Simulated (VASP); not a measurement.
# ThP (Cmcm) in VASP: further runs

The runs below take ThP through single point, with PBE.

All numbers are computed with VASP 6.6.1; they aren't measurements. Logs are shortened: lines on timing, memory, paths and dates and some standing lists are left out, and cuts for length are marked.

**1. The cell of the first run**

The structure is orthorhombic, space group Cmcm (No. 63). Conventional cell: a = 4.188 Å, b = 11.066 Å, c = 4.126 Å, α = 90.00°, β = 90.00°, γ = 90.00°. Within 4.2 Å of Th (site symmetry m2m) lie 7 P at 3.07 to 3.22 Å and 10 Th at 3.74 to 4.19 Å. Within 3.3 Å of P (site symmetry m2m) lie 2 P at 2.50 Å and 7 Th at 3.07 to 3.22 Å.

**2. Single point, PBE**

Input file INCAR:

```
SYSTEM = ThP
PREC = Accurate
ENCUT = 520
EDIFF = 1E-6
ISMEAR = 0
SIGMA = 0.05
LREAL = .False.
LASPH = .True.
NELM = 100
ALGO = Normal
ISIF = 2
LWAVE = .False.
LCHARG = .False.
GGA = PE
NBANDS = 25
```

Input file KPOINTS:

```
regular mesh
0
Gamma
  6 6 6
  0 0 0
```

Input file POSCAR:

```
ThP
1.0
    2.0938692187     -5.5331242869      0.0000000000
    2.0938692187      5.5331242869      0.0000000000
    0.0000000000      0.0000000000      4.1264311392
Th P
2 2
Direct
    0.8547500000      0.1452500000      0.2500000000
    0.1452500000      0.8547500000      0.7500000000
    0.5640000000      0.4360000000      0.2500000000
    0.4360000000      0.5640000000      0.7500000000
```

Potentials or basis: VASP PAW PBE potentials, release 64 (Th, P).

The run is started by

```sh
$ cat potpaw_PBE.64/Th/POTCAR potpaw_PBE.64/P/POTCAR > POTCAR
$ mpirun -np 1 vasp_std > vasp.out
```

OUTCAR:

```text
SYSTEM = ThP
   PREC = Accurate
   ENCUT = 520
   EDIFF = 1E-6
   ISMEAR = 0
   LREAL = .False.
   LASPH = .True.
   NELM = 100
   ISIF = 2
   GGA = PE

 ion  position               nearest neighbor table
   1  0.855  0.145  0.250-   4 3.07   4 3.07   4 3.07   4 3.07   3 3.12   3 3.12   3 3.22   2 3.74
                             2 3.74   2 3.74   2 3.74
   2  0.145  0.855  0.750-   3 3.07   3 3.07   3 3.07   3 3.07   4 3.12   4 3.12   4 3.22   1 3.74
                             1 3.74   1 3.74   1 3.74
   3  0.564  0.436  0.250-   4 2.50   4 2.50   2 3.07   2 3.07   2 3.07   2 3.07   1 3.12   1 3.12
                             1 3.22
   4  0.436  0.564  0.750-   3 2.50   3 2.50   1 3.07   1 3.07   1 3.07   1 3.07   2 3.12   2 3.12
                             2 3.22

  LATTYP: Found a base centered orthorhombic cell.
 ALAT       =     4.1877384374
 B/A-ratio  =     2.6425357599
 C/A-ratio  =     0.9853602848

  Lattice vectors:

 A1 = (   2.0938692187,  -5.5331242869,   0.0000000000)
 A2 = (   2.0938692187,   5.5331242869,   0.0000000000)
 A3 = (   0.0000000000,   0.0000000000,   4.1264311392)

Analysis of symmetry for initial positions (statically):
=====================================================================
 Subroutine PRICEL returns:
 Original cell was already a primitive cell.

 Routine SETGRP: Setting up the symmetry group for a
 base centered orthorhombic supercell.

 Subroutine GETGRP returns: Found  8 space group operations
 (whereof  4 operations were pure point group operations)
 out of a pool of  8 trial point group operations.

The static configuration has the point symmetry C_2h.
 The point group associated with its full space group is D_2h.

Analysis of symmetry for dynamics (positions and initial velocities):
=====================================================================
 Subroutine PRICEL returns:
 Original cell was already a primitive cell.

 Routine SETGRP: Setting up the symmetry group for a
 base centered orthorhombic supercell.

 Subroutine GETGRP returns: Found  8 space group operations
 (whereof  4 operations were pure point group operations)
 out of a pool of  8 trial point group operations.

The dynamic configuration has the point symmetry C_2h.
 The point group associated with its full space group is D_2h.

 Subroutine INISYM returns: Found  8 space group operations
 (whereof  4 operations are pure point group operations),
 and found     1 'primitive' translations

----------------------------------------------------------------------------------------

[... 99 lines left out ...]
   NSW    =      0    number of steps for IOM
   IBRION =     -1    ionic relax: 0-MD 1-quasi-New 2-CG
   NFREE  =      0    steps in history (QN), initial steepest desc. (CG)
   ISIF   =      2    stress and relaxation
   ISYM   =      2    0-nonsym 1-usesym 2-fastsym
   POTIM  = 0.5000    time-step for ionic-motion
   TEBEG  =    0.0;   TEEND  =   0.0 temperature during run
   PSTRESS=    0.0 pullay stress
   NELECT =      34.0000    total number of electrons
   NUPDOWN=      -1.0000    fix difference up-down
   EMIN   =  10.00;   EMAX   =-10.00  energy-range for DOS
   EFERMI =   0.00;   METHOD = LEGACY
   ISMEAR =     0;   SIGMA  =   0.05  broadening in eV -4-tet -1-fermi 0-gaus
   EFERMI_NEDOS =   21; number of points for ismear=-14 and -15
   IALGO  =     38    algorithm
   IMIX   =      4    mixing-type and parameters
     AMIX     =   0.40;   BMIX     =  1.00
     AMIX_MAG =   1.60;   BMIX_MAG =  1.00
  volume/ion in A,a.u.               =      23.90       161.31
  Fermi-wavevector in a.u.,A,eV,Ry     =   1.159826  2.191754 18.302516  1.345197
  Thomas-Fermi vector in A             =   2.296415
   LORBIT       =      0    0 simple, 1 ext, 2 COOP (PROOUT), +10 PAW based schemes
   GGA     = PE    functional components
   LHFCALC =     F    Hartree Fock is set to
   AEXX    =    0.0000 exact exchange contribution
   IVDW    =     0    specifies the selected vdW correction
   LEPSILON=     F    determine dielectric tensor
   LRPA    =     F    only Hartree local field effects (RPA)
 non-spin polarized calculation
 Gauss-broadening in eV      SIGMA  =   0.05
  energy-cutoff  :      520.00
  volume of cell :       95.61
 maximum number of plane-waves:      2604
 NGX is ok and might be reduce to    48
   NGX = 21   NGY = 21   NGZ = 15

 number of electron      34.0000003 magnetization

 Free energy of the ion-electron system (eV)
  ---------------------------------------------------
  ext. energy  EPLUGINS =         0.00000000
  ---------------------------------------------------
  free energy    TOTEN  =       -29.37779023 eV

  energy without entropy =      -29.37175687  energy(sigma->0) =      -29.37477355

 E-fermi :   8.2232     XC(G=0): -10.9108

 val. band max:        8.2194523423   @ k =   0.5000   0.3333   0.1667
 cond. band min:       8.2267985470   @ k =   0.3333   0.1667   0.1667
 fundamental gap:      0.0073462047
 Fermi energy:         8.2232298322

 k-point     1 :       0.0000    0.0000    0.0000
  band No.  band energies     occupation
      1     -31.5217      2.00000
      2     -31.4002      2.00000
      3     -10.1050      2.00000
      4      -9.5365      2.00000
      5      -9.4378      2.00000
      6      -9.1663      2.00000
[... 661 lines left out ...]
     24      10.2810      0.00000
     25      10.5300      0.00000

 [... further k-points ...]

------------------------ aborting loop because EDIFF is reached ----------------------------------------

  FORCE on cell =-STRESS in cart. coord.  units (eV):
  Direction    XX          YY          ZZ          XY          YZ          ZX
  --------------------------------------------------------------------------------------
  -------------------------------------------------------------------------------------
  Total       -4.6954031     -3.9055583      1.3441750      0.0000000      0.0000000      0.0000000
  in kB      -78.6790099    -65.4438942     22.5238090      0.0000000      0.0000000      0.0000000
  external PRESSURE =     -40.5330317 kB  Pullay stress =       0.0000000 kB

 VOLUME and BASIS-vectors are now :
 -----------------------------------------------------------------------------
  energy-cutoff  :      520.00
  volume of cell :       95.61
      direct lattice vectors                 reciprocal lattice vectors
     2.093869219 -5.533124287  0.000000000     0.238792373 -0.090364860  0.000000000
     2.093869219  5.533124287  0.000000000     0.238792373  0.090364860  0.000000000
     0.000000000  0.000000000  4.126431139     0.000000000  0.000000000  0.242340164

 POSITION                                       TOTAL-FORCE (eV/Angst)
 -----------------------------------------------------------------------------------
      2.09387     -3.92575      1.03161         0.000000     -0.760458      0.000000
      2.09387      3.92575      3.09482         0.000000      0.760458     -0.000000
      2.09387     -0.70824      1.03161         0.000000     -1.461129     -0.000000
      2.09387      0.70824      3.09482         0.000000      1.461129     -0.000000
 -----------------------------------------------------------------------------------
    total drift:                                0.000000     -0.000000     -0.000000

  FREE ENERGIE OF THE ION-ELECTRON SYSTEM (eV)
  ---------------------------------------------------
  free  energy   TOTEN  =       -29.3777902262 eV

  energy  without entropy=      -29.3717568720  energy(sigma->0) =      -29.37477355
```

stdout:

```text
POSCAR found type information on POSCAR ThP
 POSCAR found :  2 types and       4 ions
 scaLAPACK will be used
 LDA part: xc-table for (Slater+PW92), standard interpolation
 POSCAR, INCAR and KPOINTS ok, starting setup
 FFT: planning ... GRIDC
 FFT: planning ... GRID_SOFT
 FFT: planning ... GRID
 WAVECAR not read
 entering main loop
```

Run time: 82 s. Hardware: 1 thread of Intel Xeon 6975P-C (Granite Rapids), shared host; peak memory 0.33 GiB.

Results:

* Free energy: -29.3778 eV
* Pressure: -4.1 GPa
* Largest force: 1.461 eV/Å
* Band gap on the k mesh: zero (bands 17 and 18 overlap by 1.45 eV)

Forces in eV/Å, atoms in the order of the input:
```
Th   0.000 -0.760  0.000
Th   0.000  0.760  0.000
P    0.000 -1.461  0.000
P    0.000  1.461  0.000
```

Stress tensor (GPa, compression positive):
```
-7.87  0.00  0.00
 0.00 -6.54  0.00
 0.00  0.00  2.25
```

Caveat: the stress differs along the axes, from -8 to 2 GPa; spin-orbit coupling is left out, which moves the levels of the heavy elements; forces of over 1 eV/Å act on the atoms, so gaps and moduli don't describe the material at rest.

**3. Single point, PBE**

This run uses another cell than the first one, of 24.00 Å³/atom.

Input file INCAR:

```
SYSTEM = ThP
PREC = Accurate
ENCUT = 520
EDIFF = 1E-6
ISMEAR = 0
SIGMA = 0.05
LREAL = .FALSE.
LASPH = .TRUE.
NELM = 100
ALGO = Normal
ISIF = 2
LWAVE = .FALSE.
LCHARG = .FALSE.
GGA = PE
NBANDS = 25
```

Input file KPOINTS:

```
regular mesh
0
G
  10 10 8
  0 0 0
```

Input file POSCAR:

```
ThP
1.0
    1.9181119478     -5.6666021192      0.0000000000
    1.9181119478      5.6666021192      0.0000000000
    0.0000000000      0.0000000000      4.4160260111
Th P
2 2
Direct
    0.8714720629      0.1285279371      0.2500000000
    0.1285279371      0.8714720629      0.7500000000
    0.6131336479      0.3868663521      0.2500000000
    0.3868663521      0.6131336479      0.7500000000
```

Potentials or basis: VASP PAW PBE potentials, release 64 (Th, P).

The run is started by

```sh
$ cat potpaw_PBE.64/Th/POTCAR potpaw_PBE.64/P/POTCAR > POTCAR
$ mpirun -np 1 vasp_std > vasp.out
```

It took 5.7 min on 1 thread of Intel Xeon 6975P-C (Granite Rapids), shared host; peak memory 0.53 GiB.

Results (log left out):

* Free energy: -30.8391 eV
* Pressure: 0.3 GPa
* Largest force: 0.011 eV/Å
* Band gap on the k mesh: zero (bands 17 and 18 overlap by 1.78 eV)

Forces on the atoms (eV/Å):
```
Th   0.000  0.011  0.000
Th   0.000 -0.011  0.000
P    0.000  0.002  0.000
P    0.000 -0.002  0.000
```

Levels at points of the mesh, in eV from the Fermi level:
```csv
k point,band 14,band 15,band 16,band 17,band 18,band 19,band 20,band 21
"(0.00, 0.00, 0.00)",-1.77,-1.40,-1.37,-0.98,-0.75,-0.64,1.48,1.51
"(0.50, 0.00, 0.00)",-4.09,-3.30,-1.15,0.65,0.71,0.75,1.01,1.60
"(0.50, 0.50, 0.00)",-1.89,-1.36,-1.36,-1.29,0.02,0.61,0.85,1.16
"(0.00, 0.00, 0.50)",-2.78,-2.49,-2.49,0.72,0.72,1.15,1.15,1.75
"(0.50, 0.00, 0.50)",-2.42,-1.60,-1.60,-0.07,-0.07,1.26,1.26,1.90
"(0.50, 0.50, 0.50)",-2.84,-2.54,-2.54,0.81,0.81,1.23,1.23,1.39
```

Caveat: spin-orbit coupling is left out, which moves the levels of the heavy elements.
